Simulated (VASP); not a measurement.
Calculation: PBE GGA with spin-orbit coupling, VASP's PBE PAW potentials (set 64) (plane waves; VASP).

VASP ran on this input.

File KPOINTS:
```
Automatic mesh
0
Gamma
6 6 6
0 0 0
```

File POSCAR:
```
Cs
1
   -3.1597500000     3.1597500000     3.1597500000
    3.1597500000    -3.1597500000     3.1597500000
    3.1597500000     3.1597500000    -3.1597500000
Cs
1
Direct
  0.0000000000   0.0000000000   0.0000000000
```

**INCAR**
```
# general
SYSTEM       =Cs
PREC         =Accurate
ENCUT        =300
LREAL        =.FALSE.
LASPH        =.TRUE.

# electronic loop
EDIFF        =1E-6
NELM         =100
ALGO         =Normal
LMAXMIX      =4

# smearing
ISMEAR       =-1
SIGMA        =0.05

# functional
GGA          =PE
GGA_COMPAT   =.FALSE.

# spin
MAGMOM       =0.0 0.0 0.0
LSORBIT      =.TRUE.
LNONCOLLINEAR=.TRUE.

# ions
ISIF         =2

# output
LWAVE        =.FALSE.
LCHARG       =.FALSE.
LORBIT       =11
```

POTCAR, in this order: Cs_sv (PBE.64 set). Program: vasp_ncl.

What VASP printed:

File OSZICAR:
```
       N       E                     dE             d eps       ncg     rms          rms(c)
DAV:   1     0.530547690278E+02    0.53055E+02   -0.22729E+03   520   0.549E+02
DAV:   2     0.527192799347E+01   -0.47783E+02   -0.45597E+02   808   0.126E+02
DAV:   3    -0.889310802179E+00   -0.61612E+01   -0.61346E+01   616   0.485E+01
DAV:   4    -0.100308980244E+01   -0.11378E+00   -0.11377E+00   720   0.798E+00
DAV:   5    -0.100395872141E+01   -0.86892E-03   -0.86891E-03   664   0.688E-01    0.335E-01
DAV:   6    -0.100476441429E+01   -0.80569E-03   -0.11966E-03   704   0.218E-01    0.205E-01
DAV:   7    -0.100527392509E+01   -0.50951E-03   -0.33737E-04   640   0.117E-01    0.106E-01
DAV:   8    -0.100603809750E+01   -0.76417E-03   -0.16382E-03   632   0.267E-01    0.265E-02
DAV:   9    -0.100607945600E+01   -0.41358E-04   -0.65049E-05   616   0.527E-02    0.561E-03
DAV:  10    -0.100608096410E+01   -0.15081E-05   -0.43602E-06   720   0.129E-02    0.192E-03
DAV:  11    -0.100608071169E+01    0.25241E-06   -0.62134E-07   520   0.412E-03
   1 F= -.10060807E+01 E0= -.99713644E+00  d E =-.178885E-01  mag=     0.0000     0.0000     0.0000
```

### OUTCAR
```
------------------------ aborting loop because EDIFF is reached ----------------------------------------
  FORCE on cell =-STRESS in cart. coord.  units (eV):
  Direction    XX          YY          ZZ          XY          YZ          ZX
  --------------------------------------------------------------------------------------
  Total       -0.1187070     -0.1187070     -0.1187070     -0.0000000     -0.0000000      0.0000000
  in kB       -1.5071928     -1.5071928     -1.5071928     -0.0000000     -0.0000000      0.0000000
  external PRESSURE =      -1.5071928 kB  Pullay stress =       0.0000000 kB
  volume of cell :      126.19
      direct lattice vectors                 reciprocal lattice vectors
    -3.159750000  3.159750000  3.159750000     0.000000000  0.158240367  0.158240367
     3.159750000 -3.159750000  3.159750000     0.158240367  0.000000000  0.158240367
     3.159750000  3.159750000 -3.159750000     0.158240367  0.158240367  0.000000000
 POSITION                                       TOTAL-FORCE (eV/Angst)
 -----------------------------------------------------------------------------------
      0.00000      0.00000      0.00000         0.000000      0.000000      0.000000
 -----------------------------------------------------------------------------------
    total drift:                                0.000000      0.000000      0.000000
  FREE ENERGIE OF THE ION-ELECTRON SYSTEM (eV)
  ---------------------------------------------------
  free  energy   TOTEN  =        -1.0060807117 eV

  energy  without entropy=       -0.9881921738  energy(sigma->0) =       -0.99713644

 total charge

# of ion       s       p       d       tot
------------------------------------------
    1        1.865   4.689   0.008   6.562

 magnetization (x)

# of ion       s       p       d       tot
------------------------------------------
    1        0.000   0.000   0.000   0.000

 magnetization (y)

# of ion       s       p       d       tot
------------------------------------------
    1        0.000   0.000  -0.000   0.000

 magnetization (z)

# of ion       s       p       d       tot
------------------------------------------
    1        0.000   0.000   0.000   0.000

 Ion:    1  E_soc:     -0.3255499
```
(Selected blocks of OUTCAR.)

**OUTCAR**
```
 val. band max:        0.1088353398   @ k =   0.1667   0.1667   0.1667

 cond. band min:       0.2536402217   @ k =   0.3333   0.1667  -0.0000


 Fermi energy:         0.2374973899

 k-point     1 :       0.0000    0.0000    0.0000
  band No.  band energies     occupation
      1     -23.6784      1.00000
      2     -23.6784      1.00000
      3     -11.5122      1.00000
      4     -11.5122      1.00000
      5      -9.9391      1.00000
      6      -9.9391      1.00000
      7      -9.9391      1.00000
      8      -9.9391      1.00000
      9      -1.3524      1.00000
     10      -1.3524      1.00000
     11       2.6481      0.00000
     12       2.6481      0.00000
     13       2.6481      0.00000
     14       2.6481      0.00000
     15       2.6929      0.00000
     16       2.6929      0.00000

 k-point     2 :       0.1667    0.0000    0.0000
  band No.  band energies     occupation
      1     -23.6773      1.00000
      2     -23.6773      1.00000
      3     -11.5205      1.00000
      4     -11.5205      1.00000
      5      -9.9607      1.00000
      6      -9.9607      1.00000
      7      -9.9435      1.00000
      8      -9.9435      1.00000
      9      -1.0773      1.00000
     10      -1.0773      1.00000
     11       2.3285      0.00000
     12       2.3285      0.00000
     13       2.4014      0.00000
     14       2.4014      0.00000
     15       2.9390      0.00000
     16       2.9390      0.00000

 k-point     3 :       0.3333    0.0000    0.0000
  band No.  band energies     occupation
      1     -23.6752      1.00000
      2     -23.6752      1.00000
      3     -11.5374      1.00000
      4     -11.5374      1.00000
      5     -10.0026      1.00000
      6     -10.0026      1.00000
      7      -9.9520      1.00000
      8      -9.9520      1.00000
      9      -0.3535      0.99999
     10      -0.3535      0.99999
     11       1.5528      0.00000
     12       1.5528      0.00000
     13       2.0267      0.00000
...
```

Cs is a metal here: the "val. band max" and "cond. band min" are only the nearest levels below and above the Fermi energy on the 6×6×6 mesh, and the space between them is no band gap.

At this cut-off the stress carries a Pulay error, which pulls relaxed volumes low.

The structure comes from a computed database's Cs entry; how it stands against other phases isn't given here. The cell was scaled from that entry's and not relaxed, so it is not the equilibrium cell of bcc Cs at this level. The run is one of a series of settings (GGA_COMPAT = .FALSE., LNONCOLLINEAR = .TRUE., LSORBIT = .TRUE., MAGMOM = 0.0 0.0 0.0, program vasp_ncl against the base run), some of them coarse on purpose.
